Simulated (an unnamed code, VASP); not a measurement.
## Cross-check of GaC127 (Ga_C) between VASP and the unnamed code

Wanted: the spread between two codes on one cell, functional and k mesh. The cell is taken from a series of runs on this material, whose earlier steps may have relaxed, scaled, displaced or heated it; both programs get it as it stands.

Main program and level: unnamed code; plane waves, with VASP 6.6.1 beside it; PBEsol.

### Step 1. The structure

The cell holds 128 atoms: 127 C and 1 Ga. Cell: a = 10.052 Å, b = 10.052 Å, c = 10.052 Å, α = 60.0°, β = 60.0°, γ = 60.0°. It derives from C (C (Fd-3m)). Nearest the centre at fractional (0.500, 0.500, 0.500): Ga128 at 0.00 Å, C54 at 1.77 Å, C85 at 1.78 Å, C84 at 1.78 Å, C78 at 1.78 Å, C92 at 2.55 Å, C55 at 2.56 Å, C86 at 2.56 Å.

### Step 2. The unnamed code: single point, PBEsol

The unnamed code runs on its default PAW (the set named soft_2) files.

A single point takes one fixed geometry, so differences don't come from the geometry; what else differs is listed under the comparison.

input.yaml reads:

```yaml
crystal:
  checkpoint: "../qm2_M1.relax.run"
  host: checkpoint
basis:
  ecutwfc: 420
  xc_grid: 2
hamiltonian:
  xc: pbesol
kpoints:
  mp_grid: { grid: [2, 2, 2], shift: [0.5, 0.5, 0.5] }
scf:
  occupations: { method: fermi_dirac, width: 0.01 }
  max_iter: 60
output:
  forces: true
  eigenvalues: true
  charged_corrections: { defect_position: [0.5, 0.5, 0.5] }
checkpoint:
  read: "../qm2_M1.relax.run"
  write: "../qm2_M1.point_neutral.run"
  compress: false
  write_wavefunctions: false
  write_every: 100000
magnetization:
  spin_polarized: true
  initial_magnetization: 1
  spin_locking: { lock_magnetization: hard }
```

Started as:

```console
dft run input.yaml --threads 8 --pin off --max-ram 22609MiB --backend cpu --events-out ev --progress --plain --runs-dir out
```

Numbers of over 12 decimals in the logs are rounded to 6 here.

Output:

```text
checkpoint.read: neither the saved density nor the saved orbitals are used: the state is of another total charge, and does not settle where this run's electrons and spins go. The run starts from its atoms. Which states do: the manual's quickstart, A charge series.
crystal.checkpoint: the structure is that of <dir>, a `relax` run, at its step 7: its result, under pbesol at a charge of -2 e; 128 atoms read, 0 with a starting moment; this deck's charge is 0 e; no density is read with it (checkpoint.read); crystal.structure_sha256 for this input is
Engine: dft, aarch64-unknown-linux-gnu
Pseudopotentials: kind: paw
Pseudopotential: C, paw, valence charge 4, recommended cutoff 420 eV (normal), C.paw
Pseudopotential: Ga, paw, valence charge 13, recommended cutoff 420 eV (normal), Ga.paw
Functional definition: PBEsol
  exchange = pbesol_x
  correlation = pbesol_c
Crystal: 128 atoms, lattice volume = 718.125 Å³
Basis set: ecut = 420 eV, 14163 PW (Γ), exchange–correlation on 144×144×144 points (8 copies of the dense FFT grid, shifted against one another)
Bands: 389, of which v1, the nominal top of the filled ones, is band 261 counted from 1 (260 counted from 0)
Symmetry: 1 space group operations
Space group: P1 (ITA 1), of the structure as read, at distance tolerance 9.0e-5 Å
Magnetic group: BNS 1.1 (UNI 1), of the structure as read, at distance tolerance 9.0e-5 Å
k-points: 4 of 8 (time reversal used)
Non-local potential: C, projectors of the file, l = 0: 2, l = 1: 2, l = 2: 1
Non-local potential: Ga, projectors of the file, l = 0: 2, l = 1: 2, l = 2: 3, l = 3: 1
PAW form: soft (Blöchl's): semilocal exchange-correlation on the pseudo side does not see the compensation charge
PAW frozen core: C, regenerated for the run's functional, and the local potential with it (the file was generated under x = pbe(κ = 0.804, μ = 0.219515), c = pbe(β = 0.066725))
PAW frozen core: Ga, regenerated for the run's functional, and the local potential with it (the file was generated under x = pbe(κ = 0.804, μ = 0.219515), c = pbe(β = 0.066725))
PAW one-centre angular grid: C, 110 points (default); XC on 64 Gauss nodes
PAW one-centre angular grid: Ga, 590 points (default); XC on 64 Gauss nodes
Initial density: superposition of atomic densities (chi_scale 0.1, normalization cell, long waves kept (reshape's long-wave potential 0.33 eV rms))
Starting moments: Σ|m| = 1 μB on 128 of 128 sites
Initial wavefunctions: pseudopotential atomic-orbital guess
Functional: x = pbesol(κ = 0.804, μ = 0.123457), c = pbesol(β = 0.046)
SCF iter   1: F=—  HF=-35099.571970 eV  |F-HF|=—  |Δ(HF+E_count)|=         —  Δρ=7.17e-2 (↑7.17e-2 ↓7.10e-2)  dr2=1.18e2  dr2_m=1.65e-3  M=1.000 μB ∫|m|=1.000 μB  β_m=0.30  ethr=3.10e-3  ⟨swp⟩=6.0  Hψ=13598  notcnv=0  defer=112
preconditioner: auto → Kerker (q_TF=auto, 2.586 Å⁻¹)  [metal: Δε(μ)=0.002 eV  Ē_g=17.403 eV  σ=0.010 eV  W_gap=0.05  n_scr=180 (ndim 8)  ℏωp=31.6 eV  f_vac=0.000  D(μ)=28.33/eV (n_scr^D=258)]
spin=Collinear: Kerker preconditioning applied to the charge; magnetization (m = ρ↑ − ρ↓) channel mixes plain (no charge-response kernel on spin).
SCF iter   2: F=—  HF=-35085.262378 eV  |F-HF|=—  |Δ(HF+E_count)|=    1.43e1  Δρ=5.40e-2 (↑5.40e-2 ↓5.34e-2)  dr2=7.10e1  dr2_m=9.37e-4  M=1.000 μB ∫|m|=1.001 μB  β_m=0.65  ethr=3.10e-3  ⟨swp⟩=3.0  Hψ=5709  notcnv=0  defer=971
SCF iter   3: F=—  HF=-35061.284521 eV  |F-HF|=—  |Δ(HF+E_count)|=    2.40e1  Δρ=6.76e-3 (↑6.44e-3 ↓6.76e-3)  dr2=2.25e0  dr2_m=1.26e-2  M=1.000 μB ∫|m|=1.018 μB  β_m=0.72  ethr=3.10e-3  ⟨swp⟩=6.8  Hψ=6191  notcnv=0  defer=971
SCF iter   4: F=—  HF=-35061.475744 eV  |F-HF|=—  |Δ(HF+E_count)|=   1.91e-1  Δρ=3.87e-3 (↑3.78e-3 ↓3.87e-3)  dr2=7.29e-1  dr2_m=2.87e-3  M=1.000 μB ∫|m|=1.015 μB  β_m=0.66  ethr=4.32e-4  ⟨swp⟩=3.6  Hψ=4747  notcnv=0  defer=968
SCF iter   5: F=—  HF=-35061.331673 eV  |F-HF|=—  |Δ(HF+E_count)|=   1.44e-1  Δρ=1.28e-3 (↑1.18e-3 ↓1.28e-3)  dr2=2.87e-1  dr2_m=7.51e-4  M=1.000 μB ∫|m|=1.013 μB  β_m=0.79  ethr=1.40e-4  ⟨swp⟩=2.5  Hψ=4779  notcnv=0  defer=968
preconditioner: auto → Resta (q_TF=auto, 2.586 Å⁻¹)  ε∞=4.4  [insulator: Δε(μ)=0.183 eV  Ē_g=17.191 eV  σ=0.010 eV  W_gap=0.53  n_scr=180 (ndim 8)  ℏωp=31.6 eV  f_vac=0.000  D(μ)=30.52/eV (n_scr^D=258)  ε∞_Penn≈4.4]
spin=Collinear: Resta preconditioning applied to the charge; magnetization (m = ρ↑ − ρ↓) channel mixes plain (no charge-response kernel on spin).
SCF iter   6: F=—  HF=-35061.279107 eV  |F-HF|=—  |Δ(HF+E_count)|=   5.26e-2  Δρ=1.84e-3 (↑7.35e-4 ↓1.84e-3)  dr2=6.03e-2  dr2_m=3.93e-3  M=1.000 μB ∫|m|=1.021 μB  β_m=0.74  ethr=5.51e-5  ⟨swp⟩=5.9  Hψ=3974  notcnv=0  defer=968
SCF iter   7: F=—  HF=-35061.282827 eV  |F-HF|=—  |Δ(HF+E_count)|=   3.72e-3  Δρ=2.58e-3 (↑4.26e-4 ↓2.58e-3)  dr2=1.03e-1  dr2_m=9.65e-3  M=1.000 μB ∫|m|=1.017 μB  β_m=0.55  ethr=1.16e-5  ⟨swp⟩=5.8  Hψ=5352  notcnv=0  defer=958
[...]
k-point 2 ↑: bands = [... 257 lower, 12.8721, 13.2053, 13.7035, 13.7326, 17.9910, 18.0336, 18.7926, 18.9052, ... 124 higher]
  k-point 3 ↓: bands = [... 257 lower, 12.9084, 13.3441, 13.8337, 13.8488, 18.0022, 18.0405, 18.8033, 18.9074, ... 124 higher]
```

Run time: 2.9 min. Hardware: 8 threads of Arm Neoverse V2, shared host; peak memory 9.4 GiB.

### Step 3. VASP: single point, PBEsol

The same cell, functional, mesh and smearing now go to VASP, with its own data sets.

Lines of VASP's logs that name or quote its potential files are left out.

INCAR reads:

```
SYSTEM = GaC127
PREC = Accurate
ENCUT = 520
EDIFF = 1E-06
NELM = 200
ISMEAR = -1
SIGMA = 0.01
LREAL = Auto
ALGO = Normal
GGA = PS
NBANDS = 352
ISPIN = 2
MAGMOM = 0 0 0 0 0.01 0 0 0 0 0 0 0 0 0 0 0 0.01 0 0 0 0 0.01 0 0.01 0 0 0 0 0 0.01 0 0 0 0 0 0 0 0 0 0 0 0 0 0 0 0 0 0 0 0 0 0 0 0.05 0.01 0 0 0 0 0 0.01 0 0 0 0.01 0 0 0 0 0.01 0 0.01 0 0 0 0 0.01 0.06 0.01 0 0 0.01 0.01 0.05 0.03 0.01 0.01 0 0.01 0.01 0 0.01 0.01 0 0 0 0 0 0 0 0.01 0 0 0 0 0 0 0.01 0 0 0 0 0.01 0.01 0 0.01 0.01 0 0 0 0 0 0 0 0 0 0 0.03
LORBIT = 11
LWAVE = .FALSE.
LCHARG = .FALSE.
ISIF = 2
ISYM = 0
NUPDOWN = 1
LASPH = .TRUE.
GGA_COMPAT = .FALSE.
KPAR = 4
```

POSCAR reads:

```
GaC127
1.0
    0.0000000000      7.1076060000      7.1076060000
    7.1076060000      0.0000000000      7.1076060000
    7.1076060000      7.1076060000      0.0000000000
C Ga
127 1
Direct
    0.0004130258      0.9996061380      0.9997886232
    0.0630582882      0.0619459782      0.0624282881
[... 19 atom lines left out ...]
    0.0606077260      0.5615615694      0.5619028667
[... 1 atom line left out ...]
    0.0600568638      0.5620495734      0.8157502371
[... 5 atom lines left out ...]
    0.0606797996      0.8156013327      0.5614373390
[... 15 atom lines left out ...]
    0.3129951623      0.3116439047      0.5627573167
    0.2503681617      0.2492960314      0.7499571615
    0.3125298769      0.3119587843      0.8124733813
[... 3 atom lines left out ...]
    0.3126762094      0.5627475674      0.3120400996
    0.2438525279      0.5013849418      0.5016393262
    0.2838294676      0.5717609974      0.5719654925
    0.2440840729      0.5011264870      0.7528756253
    0.3126784184      0.5625688458      0.8124142014
[... 2 atom lines left out ...]
    0.2502660112      0.7496919028      0.2496396899
    0.3127437242      0.8120057691      0.3121294501
    0.2437157915      0.7527352204      0.5013456970
    0.3125576187      0.8123551441      0.5628016360
    0.2501903333      0.7496405427      0.7500450502
[... 6 atom lines left out ...]
    0.5626823655      0.0593774137      0.5620618522
[... 1 atom line left out ...]
    0.5627606947      0.0594176142      0.8158187253
[... 3 atom lines left out ...]
    0.5633819376      0.3116421092      0.3123714030
    0.5018628693      0.2435769213      0.5012396301
    0.5727405247      0.2831225397      0.5721122637
    0.5023163307      0.2428161683      0.7529911439
    0.5636726805      0.3115628702      0.8126362961
[... 1 atom line left out ...]
    0.5625249999      0.5615693212      0.0599834158
    0.5022535767      0.5013885135      0.2432398881
    0.5725879878      0.5717585590      0.2832248870
    0.5727542709      0.5716280960      0.5721178894
    0.5021192236      0.5010716206      0.7528365678
    0.5623838555      0.5614167358      0.8160812331
[... 1 atom line left out ...]
    0.5620666233      0.8155994381      0.0600604659
    0.5019833049      0.7527274133      0.2430886855
    0.5634273644      0.8123581334      0.3119267590
    0.5020393124      0.7524135270      0.5014151956
    0.5628143081      0.8152772814      0.5621978638
[... 12 atom lines left out ...]
    0.7505800915      0.2492966714      0.2497422153
    0.8131010946      0.3119599118      0.3119008405
    0.7536154953      0.2428218774      0.5016950944
    0.8132561860      0.3115581596      0.5630508185
    0.7506181324      0.2492570079      0.7499946976
[... 3 atom lines left out ...]
    0.7535016208      0.5011217473      0.2434681116
    0.8130395818      0.5625707376      0.3120536412
    0.7534635332      0.5010768515      0.5014888384
    0.8167076581      0.5614224773      0.5617482949
[... 4 atom lines left out ...]
    0.7506705189      0.7496377003      0.2495647407
[... 5 atom lines left out ...]
    0.5003329927      0.4996565822      0.4997501275
```

KPOINTS reads:

```
Points of the shifted mesh
8
Reciprocal
 0.2500000000  0.2500000000  0.2500000000 1
 0.2500000000  0.2500000000  0.7500000000 1
 0.2500000000  0.7500000000  0.2500000000 1
 0.2500000000  0.7500000000  0.7500000000 1
 0.7500000000  0.2500000000  0.2500000000 1
 0.7500000000  0.2500000000  0.7500000000 1
 0.7500000000  0.7500000000  0.2500000000 1
 0.7500000000  0.7500000000  0.7500000000 1
```

The projector-augmented-wave data sets are C and Ga_d (PBE family, release 64).

Started as:

```console
mpirun -np 16 vasp_std
```

Output:

```text
[banner, memory and clock lines left out]
running   16 mpi-ranks, on    1 nodes
[...]
|                                                                             |
|           W    W    AA    RRRRR   N    N  II  N    N   GGGG   !!!           |
|           W    W   A  A   R    R  NN   N  II  NN   N  G    G  !!!           |
|           W    W  A    A  R    R  N N  N  II  N N  N  G       !!!           |
|           W WW W  AAAAAA  RRRRR   N  N N  II  N  N N  G  GGG   !            |
|           WW  WW  A    A  R   R   N   NN  II  N   NN  G    G                |
|           W    W  A    A  R    R  N    N  II  N    N   GGGG   !!!           |
|                                                                             |
|     For optimal performance we recommend to set                             |
|       NCORE = 2 up to number-of-cores-per-socket                            |
|     NCORE specifies how many cores store one orbital (NPAR=cpu/NCORE).      |
|     This setting can greatly improve the performance of VASP for DFT.       |
[...]
|                                                                             |
|     You enforced a specific xc type in the INCAR file but a different       |
|     [... a line on the potential file left out ...]
|     I HOPE YOU KNOW WHAT YOU ARE DOING!                                     |
|                                                                             |

 LDA part: xc-table for (Slater+PW92), standard interpolation
 POSCAR, INCAR and KPOINTS ok, starting setup
[...]
entering main loop
       N       E                     dE             d eps       ncg     rms          rms(c)
DAV:   1     0.320812882893E+04    0.32081E+04   -0.25311E+05 11272   0.154E+03
DAV:   2    -0.882086444380E+03   -0.40902E+04   -0.37368E+04 13536   0.375E+02
DAV:   3    -0.124660344810E+04   -0.36452E+03   -0.35686E+03 13952   0.114E+02
DAV:   4    -0.126236865792E+04   -0.15765E+02   -0.15673E+02 15080   0.238E+01
[...]
DAV:  17    -0.121699840943E+04   -0.59325E-05   -0.33080E-05 14464   0.102E-02    0.233E-02
DAV:  18    -0.121699840540E+04    0.40296E-05   -0.17495E-05 13312   0.626E-03    0.586E-03
DAV:  19    -0.121699840536E+04    0.34666E-07   -0.24351E-06  8680   0.318E-03
   1 F= -.12169984E+04 E0= -.12169940E+04  d E =-.881891E-02  mag=     1.0000
```

OUTCAR, selected parts (step 3):

```text
 magnetization (x)
# of ion       s       p       d       tot
------------------------------------------
    1       -0.000   0.000   0.000   0.000
    2        0.000   0.001   0.000   0.001
    3       -0.000   0.000   0.000   0.000
    4       -0.000   0.001   0.000   0.001
    5        0.000   0.007   0.000   0.007
    6       -0.000   0.001   0.000   0.001
[...]
126       -0.000   0.001   0.000   0.001
  127        0.000   0.006   0.000   0.006
  128       -0.001   0.122   0.033   0.154
--------------------------------------------------
tot          0.022   0.769   0.033   0.824
```

The run ends at a pressure of 7.93 GPa, with forces up to 0.78 eV/Å.

### Step 4. Side by side

Known differences besides the potentials themselves: VASP starts from the moments at which the unnamed code ended; the cutoff is 420 eV in the unnamed code and 520 eV in VASP (PREC = Accurate, projectors in real space); the unnamed code makes its cores anew for this functional, VASP keeps those of its PBE data sets; site moments are counted in spheres of each program's own size. Total energies have different zeros and are not compared.

Compared:

| quantity | unnamed code | VASP | difference |
| --- | --- | --- | --- |
| total moment, fixed by the input (μB) | 1.00 | 1.00 | 0.00 |
| moment on Ga128 (μB) | 0.03 | 0.15 | -0.12 |
| moment on C78 (μB) | 0.06 | 0.07 | -0.02 |
| moment on C54 (μB) | 0.05 | 0.07 | -0.02 |
| moment on C84 (μB) | 0.05 | 0.07 | -0.02 |

Forces on 9 of the 128 atoms, those with the largest forces and the largest differences (eV/Å; atoms numbered as in POSCAR):

| atom | unnamed code x, y, z | VASP x, y, z |
| --- | --- | --- |
| C30 | 0.166, -0.033, -0.654 | 0.166, -0.027, -0.669 |
| C54 | 0.265, -0.447, -0.392 | 0.220, -0.399, -0.344 |
| C61 | -0.211, 0.415, 0.595 | -0.209, 0.412, 0.616 |
| C78 | -0.475, 0.335, -0.477 | -0.430, 0.288, -0.430 |
| C79 | 0.608, -0.274, 0.316 | 0.631, -0.271, 0.313 |
| C84 | -0.393, -0.447, 0.267 | -0.348, -0.401, 0.222 |
| C89 | -0.655, -0.037, 0.164 | -0.669, -0.033, 0.166 |
| C90 | 0.600, 0.413, -0.214 | 0.622, 0.412, -0.212 |
| C108 | 0.313, -0.276, 0.606 | 0.310, -0.274, 0.625 |

The forces differ by 10.0 meV/Å r.m.s., which is 5.5 % of the r.m.s. force of 0.183 eV/Å (both taken over all components). The two runs ended with unlike total or site moments, perhaps in different magnetic states; the other differences may follow from that, so they don't measure the programs' precision.

### Step 5. What came out

| Property | Result |
| --- | --- |
| difference in moment on Ga128 (single point, PBEsol) | -0.12 μB |

The difference in moment on Ga128 is -0.12 μB (single point, PBEsol). The runs of the single point, PBEsol pair ended with unlike moments, so it says little about numerical agreement. What causes the difference of the single point, PBEsol pair stays open here. How closely two codes agree says nothing of how well the functional describes the real material.

[Lines on the potential files, build, host, timing and source positions are cut from VASP's logs without a mark.]

[Logs are printed without paths, hosts, clocks, repeated set-up lines and the standing remarks that a program may print on its own settings, such as how far it seeks lower states.]

[Hosts, paths, dates, database ids (printed as entryN), source tags and the programs' standing remarks are cut or masked in the printed files.]

[VASP runs that did not converge can be left out without a line of their own.]
